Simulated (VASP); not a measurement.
OSZICAR of a VASP run on PtSe₂ (1T layered):

File OSZICAR:
```
       N       E                     dE             d eps       ncg     rms          rms(c)
DAV:   1     0.104078490595E+03    0.10408E+03   -0.97198E+03   744   0.120E+03
DAV:   2    -0.106309010356E+02   -0.11471E+03   -0.11223E+03   916   0.226E+02
DAV:   3    -0.149586374428E+02   -0.43277E+01   -0.43049E+01   895   0.459E+01
DAV:   4    -0.149904998939E+02   -0.31862E-01   -0.31858E-01   874   0.438E+00
DAV:   5    -0.149908450426E+02   -0.34515E-03   -0.34514E-03   895   0.427E-01    0.121E+01
DAV:   6    -0.144831435575E+02    0.50770E+00   -0.52625E+00   734   0.220E+01    0.769E+00
DAV:   7    -0.142559571137E+02    0.22719E+00   -0.99272E-01   734   0.105E+01    0.380E+00
DAV:   8    -0.142441227105E+02    0.11834E-01   -0.83495E-02   769   0.197E+00    0.856E-01
DAV:   9    -0.142391408430E+02    0.49819E-02   -0.15287E-02   783   0.131E+00    0.221E-01
DAV:  10    -0.142393380183E+02   -0.19718E-03   -0.15718E-03   797   0.299E-01    0.513E-02
DAV:  11    -0.142393403079E+02   -0.22896E-05   -0.23630E-04   860   0.153E-01    0.225E-02
DAV:  12    -0.142393365466E+02    0.37613E-05   -0.34935E-05   790   0.550E-02    0.800E-03
DAV:  13    -0.142393370125E+02   -0.46587E-06   -0.21175E-06   937   0.108E-02    0.336E-03
DAV:  14    -0.142393369244E+02    0.88039E-07   -0.38779E-07   750   0.637E-03
   1 F= -.13470754E+02 E0= -.13469806E+02  d E =-.134708E+02
```

**Question.** Which electronic solver shows in the log?

**Answer.** It is blocked Davidson (ALGO = Normal, or the opening steps of other solvers). The INCAR had ALGO = Normal.

**Question.** Can the final energy be trusted as converged?

**Answer.** Self-consistency was reached. It stopped with EDIFF = 1E-7, NELM = 100, NSW = 40 and EDIFFG = -0.01 after 1 ionic step (PBE GGA, plane waves, VASP's PBE PAW potentials (set 64)). Without a dispersion term in the relaxation, distances and binding between the weakly bound layers, chains or molecules are unreliable, and so is what depends on them.

The compound is PtSe2 in the 1T layered structure. It was relaxed first under an external pressure of 2 GPa, and this run keeps that pressure (PSTRESS = 20). F and E0 in the last line therefore include the pressure–volume term, which the energies of the electronic steps lack. The k-mesh is coarse (spacing up to 0.32 per Å, 2π included), so the numbers may not be converged in it.
